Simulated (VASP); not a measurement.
Calculation: LDA (Ceperley-Alder, Perdew-Zunger), VASP's LDA PAW potentials (set 64) (plane waves; VASP 6.6.1).

VASP input:

INCAR:
```
SYSTEM = Na2S
PREC = Accurate; ENCUT = 400; LREAL = .FALSE.
LASPH = .TRUE.
EDIFF = 1E-7; NELM = 100; ALGO = Normal
ISMEAR = -5
ISIF = 2
LWAVE = .FALSE.; LCHARG = .TRUE.; LORBIT = 11
NEDOS = 601
LEFG = .TRUE.
```

### KPOINTS
```
Automatic mesh
0
Gamma
7 7 7
0 0 0
```

POSCAR:
```
Na2S
1
    0.0000000000     3.1833606371     3.1833606371
    3.1833606371     0.0000000000     3.1833606371
    3.1833606371     3.1833606371     0.0000000000
Na S
2 1
Direct
  0.2500000000   0.2500000000   0.2500000000
  0.7500000000   0.7500000000   0.7500000000
  0.0000000000   0.0000000000   1.0000000000
```

POTCAR, in this order: Na_pv S (LDA.64 set). Program: vasp_std.

Output

### OSZICAR
```
       N       E                     dE             d eps       ncg     rms          rms(c)
DAV:   1     0.132939241776E+03    0.13294E+03   -0.93749E+03   560   0.124E+03
DAV:   2    -0.164160041071E+01   -0.13458E+03   -0.13256E+03   596   0.340E+02
DAV:   3    -0.115760085835E+02   -0.99344E+01   -0.99023E+01   704   0.923E+01
DAV:   4    -0.117379551447E+02   -0.16195E+00   -0.16180E+00   680   0.126E+01
DAV:   5    -0.117412426518E+02   -0.32875E-02   -0.32873E-02   712   0.178E+00    0.369E+00
DAV:   6    -0.109879374956E+02    0.75331E+00   -0.16837E+00   646   0.712E+00    0.299E+00
DAV:   7    -0.109194354920E+02    0.68502E-01   -0.18743E-01   616   0.229E+00    0.182E+00
DAV:   8    -0.109100836490E+02    0.93518E-02   -0.12284E-02   680   0.114E+00    0.451E-01
DAV:   9    -0.109099898688E+02    0.93780E-04   -0.67367E-04   692   0.223E-01    0.280E-01
DAV:  10    -0.109102698049E+02   -0.27994E-03   -0.43202E-04   584   0.207E-01    0.111E-01
DAV:  11    -0.109102615759E+02    0.82290E-05   -0.25542E-05   734   0.774E-02    0.261E-02
DAV:  12    -0.109102628898E+02   -0.13138E-05   -0.36829E-06   602   0.313E-02    0.937E-03
DAV:  13    -0.109102627994E+02    0.90317E-07   -0.36612E-07   652   0.552E-03
   1 F= -.10910263E+02 E0= -.10910263E+02  d E =0.000000E+00
```

File OUTCAR:
```
------------------------ aborting loop because EDIFF is reached ----------------------------------------
  FORCE on cell =-STRESS in cart. coord.  units (eV):
  Direction    XX          YY          ZZ          XY          YZ          ZX
  --------------------------------------------------------------------------------------
  Total        0.0397400      0.0397400      0.0397400      0.0000000      0.0000000      0.0000000
  in kB        0.9868497      0.9868497      0.9868497      0.0000000      0.0000000      0.0000000
  external PRESSURE =       0.9868497 kB  Pullay stress =       0.0000000 kB
  volume of cell :       64.52
      direct lattice vectors                 reciprocal lattice vectors
     0.000000000  3.183360637  3.183360637    -0.157066716  0.157066716  0.157066716
     3.183360637  0.000000000  3.183360637     0.157066716 -0.157066716  0.157066716
     3.183360637  3.183360637  0.000000000     0.157066716  0.157066716 -0.157066716
 POSITION                                       TOTAL-FORCE (eV/Angst)
 -----------------------------------------------------------------------------------
      1.59168      1.59168      1.59168         0.000000      0.000000      0.000000
      4.77504      4.77504      4.77504        -0.000000     -0.000000     -0.000000
      0.00000      0.00000      0.00000         0.000000     -0.000000      0.000000
 -----------------------------------------------------------------------------------
    total drift:                                0.000000     -0.000000      0.000000
  FREE ENERGIE OF THE ION-ELECTRON SYSTEM (eV)
  ---------------------------------------------------
  free  energy   TOTEN  =       -10.9102627994 eV

  energy  without entropy=      -10.9102627994  energy(sigma->0) =      -10.91026280

 total charge

# of ion       s       p       d       tot
------------------------------------------
    1        0.077   5.996   0.000   6.073
    2        0.077   5.996   0.000   6.073
    3        1.311   2.437   0.000   3.748
--------------------------------------------------
tot          1.465  14.428   0.000  15.894

 Electric field gradients after diagonalization (V/A^2)
 (convention: |V_zz| > |V_xx| > |V_yy|)
----------------------------------------------------------------------
 ion       V_xx      V_yy      V_zz     asymmetry (V_yy - V_xx)/ V_zz
----------------------------------------------------------------------
   1       0.000     0.000    -0.001       0.000
   2       0.000     0.000    -0.001       0.000
   3       0.000     0.000    -0.001       0.000
```
(Selected blocks of OUTCAR.)

The compound is Na2S in the antifluorite structure. It was relaxed first, which changed the volume by -8 %.
